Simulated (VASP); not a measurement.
Calculation: PBEsol GGA, VASP's PBE PAW potentials (set 64) (plane waves; VASP).

Input for VASP

### POSCAR
```
Eu
1
    3.3119136525     0.0000000000     0.0000000000
    0.0000000000     3.3119136525     0.0000000000
    0.0000000000     0.0000000000     3.3119136525
Eu
1
Direct
  0.0000000000   0.0000000000   0.0000000000
```

### INCAR
```
SYSTEM=Eu
PREC=Accurate; ENCUT=400; LREAL=.FALSE.
LASPH=.TRUE.; NBANDS=24
EDIFF=1E-7; NELM=100; ALGO=Normal
LMAXMIX=6
ISMEAR=0; SIGMA=0.01
GGA=PS
LWAVE=.FALSE.; LCHARG=.FALSE.; NEDOS=1001
LOPTICS=.TRUE.; CSHIFT=0.1
```

KPOINTS:
```
Automatic mesh
0
Gamma
18 18 18
0 0 0
```

POTCAR, in this order: Eu_2 (PBE.64 set). Program: vasp_std.

Output

**OSZICAR**
```
       N       E                     dE             d eps       ncg     rms          rms(c)
DAV:   1     0.289400779339E+02    0.28940E+02   -0.24142E+03 11592   0.232E+02
DAV:   2    -0.101235434380E+01   -0.29952E+02   -0.28485E+02 12016   0.907E+01
DAV:   3    -0.181949150028E+01   -0.80714E+00   -0.80418E+00 15104   0.144E+01
DAV:   4    -0.182192832854E+01   -0.24368E-02   -0.24366E-02 14424   0.563E-01
DAV:   5    -0.182194241450E+01   -0.14086E-04   -0.14086E-04 13568   0.298E-02    0.839E+00
DAV:   6    -0.184200373678E+01   -0.20061E-01   -0.29063E-03 12600   0.322E-01    0.500E+00
DAV:   7    -0.185642638306E+01   -0.14423E-01   -0.57607E-03 12648   0.439E-01    0.127E-01
DAV:   8    -0.185636409986E+01    0.62283E-04   -0.35300E-04 16328   0.813E-02    0.219E-02
DAV:   9    -0.185636908179E+01   -0.49819E-05   -0.24694E-05 14368   0.182E-02    0.117E-02
DAV:  10    -0.185636747450E+01    0.16073E-05   -0.24485E-06 16120   0.680E-03    0.218E-03
DAV:  11    -0.185636753787E+01   -0.63375E-07   -0.11507E-07 11280   0.148E-03
   1 F= -.18563675E+01 E0= -.18563451E+01  d E =-.447898E-04
 imaginary and real dielectric function
```

OUTCAR:
```
------------------------ aborting loop because EDIFF is reached ----------------------------------------
  FORCE on cell =-STRESS in cart. coord.  units (eV):
  Direction    XX          YY          ZZ          XY          YZ          ZX
  --------------------------------------------------------------------------------------
  Total       -0.0081951     -0.0081951     -0.0081951      0.0000000     -0.0000000      0.0000000
  in kB       -0.3614309     -0.3614309     -0.3614309      0.0000000     -0.0000000      0.0000000
  external PRESSURE =      -0.3614309 kB  Pullay stress =       0.0000000 kB
  volume of cell :       36.33
      direct lattice vectors                 reciprocal lattice vectors
     3.311913652  0.000000000  0.000000000     0.301940239  0.000000000  0.000000000
     0.000000000  3.311913652  0.000000000     0.000000000  0.301940239  0.000000000
     0.000000000  0.000000000  3.311913652     0.000000000  0.000000000  0.301940239
 POSITION                                       TOTAL-FORCE (eV/Angst)
 -----------------------------------------------------------------------------------
      0.00000      0.00000      0.00000         0.000000      0.000000      0.000000
 -----------------------------------------------------------------------------------
    total drift:                                0.000000     -0.000000      0.000000
  FREE ENERGIE OF THE ION-ELECTRON SYSTEM (eV)
  ---------------------------------------------------
  free  energy   TOTEN  =        -1.8563675379 eV

  energy  without entropy=       -1.8563227481  energy(sigma->0) =       -1.85634514

 plasma frequency squared (from intraband transitions) (eV^2)
  --------------------------------------------------------------------------------------
      19.546       0.000      -0.000
       0.000      19.546       0.000
      -0.000       0.000      19.546

 plasma frequency squared (from interband transitions, int dw w eps(2)(w)) (eV^2)
  --------------------------------------------------------------------------------------
     404.829       0.000      -0.000      -0.000      -0.000      -0.000
      -0.000       0.000     404.829       0.000      -0.000       0.000
      -0.000       0.000      -0.000      -0.000     404.829       0.000
```
(Selected blocks of OUTCAR.)

OUTCAR:
```
 val. band max:        2.2324026605   @ k =   0.5000   0.5000   0.4444

 cond. band min:       2.2368179016   @ k =   0.5000   0.1667   0.1111


 Fermi energy:         2.2350219070

 k-point     1 :       0.0000    0.0000    0.0000
  band No.  band energies     occupation
      1     -16.1740      2.00000
      2     -16.1740      2.00000
      3     -16.1740      2.00000
      4      -1.5750      2.00000
      5       2.3700      0.00000
      6       2.3700      0.00000
      7       9.4396      0.00000
      8       9.4396      0.00000
      9       9.4396      0.00000
     10      13.0861      0.00000
     11      13.0861      0.00000
     12      13.0861      0.00000
     13      16.6613      0.00000
     14      18.7111      0.00000
     15      18.7111      0.00000
     16      20.0301      0.00000
     17      20.0301      0.00000
     18      20.0301      0.00000
     19      27.1038      0.00000
     20      30.5231      0.00000
     21      30.5231      0.00000
     22      30.5231      0.00000
     23      31.4281      0.00000
     24      31.7664      0.00000

 k-point     2 :       0.0556    0.0000    0.0000
  band No.  band energies     occupation
      1     -16.2131      2.00000
      2     -16.1708      2.00000
      3     -16.1708      2.00000
      4      -1.5049      2.00000
      5       2.3917      0.00000
      6       2.4416      0.00000
      7       9.2375      0.00000
      8       9.2375      0.00000
      9       9.4506      0.00000
     10      12.7356      0.00000
     11      13.3039      0.00000
     12      13.3039      0.00000
     13      16.9708      0.00000
     14      17.8885      0.00000
     15      18.8893      0.00000
     16      20.1437      0.00000
     17      20.1437      0.00000
     18      20.9404      0.00000
     19      27.1026      0.00000
     20      29.6258      0.00000
     21      29.6691      0.00000
     22      29.6691      0.00000
     23      30.9668      0.00000
     24      32.4283      0.00000
...
```

The 4f electrons are frozen in the core of the lanthanide potential, so 4f levels and their magnetism are missing. The run gives a metal: the "val. band max" and "cond. band min" are only the mesh's levels next to the Fermi energy, not the edges of a gap. The dielectric response may not be converged in the k-mesh.

The structure was generated: Eu was put into the simple-cubic type (Pm-3m), which need not be its known phase. It was relaxed first, which changed the volume by -34 %.
